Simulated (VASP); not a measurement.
These are RPBE GGA, VASP's PBE PAW potentials (set 64) (plane waves; VASP) values and carry that method's errors.

The input files of a VASP run:

### POSCAR
```
Sn
1
    0.0000000000     3.2445000000     3.2445000000
    3.2445000000     0.0000000000     3.2445000000
    3.2445000000     3.2445000000     0.0000000000
Sn
2
Direct
  0.0000000000   0.0000000000   0.0000000000
  0.2500000000   0.2500000000   0.2500000000
```

### INCAR
```
ALGO  =  Normal
EDIFF  =  1E-6
EDIFFG  =  -0.01
ENCUT  =  520
GGA  =  RP
IBRION  =  2
ISIF  =  3
ISMEAR  =  0
LASPH  =  .TRUE.
LCHARG  =  .FALSE.
LMAXMIX  =  4
LREAL  =  .FALSE.
LWAVE  =  .FALSE.
NELM  =  100
NSW  =  60
PREC  =  Accurate
SIGMA  =  0.05
SYSTEM  =  Sn
```

KPOINTS:
```
Automatic mesh
0
G
6 6 6
```

POTCAR, in this order: Sn_d (PBE.64 set). Program: vasp_std.

Energy and stress use the plane-wave basis of the starting cell. Unless said otherwise, spin-orbit coupling is left out, though it shifts the bands of the heavy elements here.

**Question.** What does the run give for the energy per atom (σ→0), volume per atom, band gap (on the k-mesh)?

**Answer.** 
```json
{
  "energy per atom (σ→0)": "-338.0 kJ/mol of atoms",
  "band gap (on the k-mesh)": "none (metal, semimetal or under 0.01 eV)",
  "volume_per_atom": "38.14 Å³/atom"
}
```

OSZICAR:
```
...
DAV:   2    -0.705795345426E+01    0.21696E+00   -0.40373E-01   714   0.107E+01    0.124E+00
DAV:   3    -0.700897938475E+01    0.48974E-01   -0.14784E-01   748   0.622E+00    0.184E-01
DAV:   4    -0.700663685162E+01    0.23425E-02   -0.54421E-03   610   0.903E-01    0.437E-02
DAV:   5    -0.700654903907E+01    0.87813E-04   -0.28870E-04   814   0.143E-01    0.227E-02
DAV:   6    -0.700656770908E+01   -0.18670E-04   -0.74064E-05   586   0.910E-02    0.113E-02
DAV:   7    -0.700657368639E+01   -0.59773E-05   -0.43484E-06   526   0.139E-02    0.253E-03
DAV:   8    -0.700657420193E+01   -0.51554E-06   -0.70732E-06   452   0.113E-02
   3 F= -.70065742E+01 E0= -.70063130E+01  d E =-.104812E+00
```

The compound is Sn in the diamond structure, grey tin, stable below 13 °C. This run relaxes it. Symmetry was kept, so distortions that lower it aren't found.
